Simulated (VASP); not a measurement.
# CsRb3 (Pm-3m) in VASP: a series of runs, part 2 of 2

VASP 6.6.1. Earlier steps stand in the parts before.

### 4 Single point, PBEsol

This run uses another cell than the first one, of 92.46 Å³/atom.

INCAR

```
ALGO     = Normal         # electronic algorithm
EDIFF    = 1E-6           # SCF threshold, eV
ENCUT    = 520            # plane-wave cutoff, eV
GGA      = PS             # functional
ISIF     = 2              # what is computed and relaxed
ISMEAR   = 1              # smearing method
LASPH    = T              # aspherical terms in the spheres
LCHARG   = T              # write CHGCAR
LELF     = T              # ELF
LREAL    = F              # projectors in reciprocal space
LVHAR    = T            
LWAVE    = F              # write WAVECAR
NBANDS   = 26             # bands
NELM     = 80             # most SCF steps
PREC     = Accurate       # precision mode
SIGMA    = 0.1            # smearing width, eV
```

KPOINTS

```
k-points
0
Gamma
  6 6 6
```

POSCAR

```
CsRb3
1.0
    7.1781214849      0.0000000000      0.0000000000
    0.0000000000      7.1781214849      0.0000000000
    0.0000000000      0.0000000000      7.1781214849
Cs Rb
1 3
Direct
    0.0000000000      0.0000000000      0.0000000000
    0.0000000000      0.5000000000      0.5000000000
    0.5000000000      0.0000000000      0.5000000000
    0.5000000000      0.5000000000      0.0000000000
```

Potentials or basis: VASP PAW PBE potentials, release 64 (Cs_sv, Rb_sv).

On the command line:

```sh
$ cat potpaw_PBE.64/Cs_sv/POTCAR potpaw_PBE.64/Rb_sv/POTCAR > POTCAR
$ mpirun -np 1 vasp_std > vasp.out
```

OUTCAR:

```text
EDIFF = 1E-6
   ENCUT = 520
   GGA = PS
   ISIF = 2
   ISMEAR = 1
   LASPH = T
   LREAL = F
   NELM = 80
   PREC = Accurate

 ion  position               nearest neighbor table
   1  0.000  0.000  0.000-
   2  0.000  0.500  0.500-   3 5.08   4 5.08   4 5.08   3 5.08   3 5.08   4 5.08   4 5.08   3 5.08

   3  0.500  0.000  0.500-   2 5.08   4 5.08   4 5.08   2 5.08   4 5.08   4 5.08   2 5.08   2 5.08

   4  0.500  0.500  0.000-   2 5.08   3 5.08   2 5.08   3 5.08   3 5.08   3 5.08   2 5.08   2 5.08

  LATTYP: Found a simple cubic cell.
 ALAT       =     7.1781214849

  Lattice vectors:

 A1 = (   7.1781214849,   0.0000000000,   0.0000000000)
 A2 = (   0.0000000000,   7.1781214849,   0.0000000000)
 A3 = (   0.0000000000,   0.0000000000,   7.1781214849)

Analysis of symmetry for initial positions (statically):
=====================================================================
 Subroutine PRICEL returns:
 Original cell was already a primitive cell.

 Routine SETGRP: Setting up the symmetry group for a
 simple cubic supercell.
[... 163 lines left out ...]
  free energy    TOTEN  =        -4.01720929 eV

  energy without entropy =       -4.01286525  energy(sigma->0) =       -4.01576128

 E-fermi :   0.1367     XC(G=0):  -5.6311

 val. band max:        0.1320582546   @ k =   0.3333   0.3333   0.1667
 cond. band min:       0.1582150030   @ k =   0.5000   0.5000   0.5000
 fundamental gap:      0.0261567484
 Fermi energy:         0.1367430123

 k-point     1 :       0.0000    0.0000    0.0000
  band No.  band energies     occupation
      1     -28.6632      2.00000
      2     -28.6597      2.00000
      3     -28.6597      2.00000
      4     -23.5796      2.00000
      5     -12.7866      2.00000
      6     -12.7866      2.00000
[... 569 lines left out ...]
     25       2.9180      0.00000
     26       2.9180      0.00000

------------------------ aborting loop because EDIFF is reached ----------------------------------------

  FORCE on cell =-STRESS in cart. coord.  units (eV):
  Direction    XX          YY          ZZ          XY          YZ          ZX
  --------------------------------------------------------------------------------------
  -------------------------------------------------------------------------------------
  Total       -0.0361185     -0.0361185     -0.0361185      0.0000000      0.0000000      0.0000000
  in kB       -0.1564617     -0.1564617     -0.1564617      0.0000000      0.0000000      0.0000000
  external PRESSURE =      -0.1564617 kB  Pullay stress =       0.0000000 kB

 VOLUME and BASIS-vectors are now :
 -----------------------------------------------------------------------------
  energy-cutoff  :      520.00
  volume of cell :      369.86
      direct lattice vectors                 reciprocal lattice vectors
     7.178121485  0.000000000  0.000000000     0.139312214  0.000000000  0.000000000
     0.000000000  7.178121485  0.000000000     0.000000000  0.139312214  0.000000000
     0.000000000  0.000000000  7.178121485     0.000000000  0.000000000  0.139312214

 POSITION                                       TOTAL-FORCE (eV/Angst)
 -----------------------------------------------------------------------------------
      0.00000      0.00000      0.00000         0.000000      0.000000      0.000000
      0.00000      3.58906      3.58906         0.000000      0.000000      0.000000
      3.58906      0.00000      3.58906         0.000000      0.000000      0.000000
      3.58906      3.58906      0.00000         0.000000      0.000000      0.000000
 -----------------------------------------------------------------------------------
    total drift:                                0.000000      0.000000      0.000000

  FREE ENERGIE OF THE ION-ELECTRON SYSTEM (eV)
  ---------------------------------------------------
  free  energy   TOTEN  =        -4.0172092932 eV

  energy  without entropy=       -4.0128652490  energy(sigma->0) =       -4.01576128
```

stdout:

```text
POSCAR found type information on POSCAR CsRb
 POSCAR found :  2 types and       4 ions
 scaLAPACK will be used
 -----------------------------------------------------------------------------
|                                                                             |
|                                                                             |
|     You enforced a specific xc type in the INCAR file but a different       |
|     I HOPE YOU KNOW WHAT YOU ARE DOING!                                     |
|                                                                             |
 -----------------------------------------------------------------------------

 LDA part: xc-table for (Slater+PW92), standard interpolation
 POSCAR, INCAR and KPOINTS ok, starting setup
 FFT: planning ... GRIDC
 FFT: planning ... GRID_SOFT
 FFT: planning ... GRID
 WAVECAR not read
 entering main loop
```

Wall time 2 min (1 thread of Oxide Virtual Turin-like, shared host); peak memory 0.44 GiB.

What came out:

```
Free energy            : -4.0172 eV
Pressure               : 0.0 GPa
Band gap on the k mesh : zero (bands 18 and 19 overlap by 0.62 eV)
```

Caveat: the PAW data sets were made with another functional, which shifts forces and pressure a little; spin-orbit coupling is left out, which moves the levels of the heavy elements.

### 5 Summary

| cell | gap on the mesh (eV) | pressure (GPa) |
| --- | --- | --- |
| a = 7.130 Å, 4 atoms | none | 0.0 |
| a = 7.154 Å, 4 atoms | none | 0.0 |
| a = 7.178 Å, 4 atoms | none | 0.0 |

Alike in all rows: task single point; level PBEsol; potentials or basis VASP PAW PBE potentials, release 64 (Cs_sv, Rb_sv); no spin polarisation; k mesh 6 × 6 × 6; cutoff (eV) 520; smearing methfessel-paxton 0.1 eV.

Caveats: the PAW data sets were made with another functional, which shifts forces and pressure a little; spin-orbit coupling is left out, which moves the levels of the heavy elements.

Total energies depend on the potentials used, so only differences within one code and one set of settings carry meaning.

The gap in the log of VASP goes by the Fermi energy; the results here count the filled bands.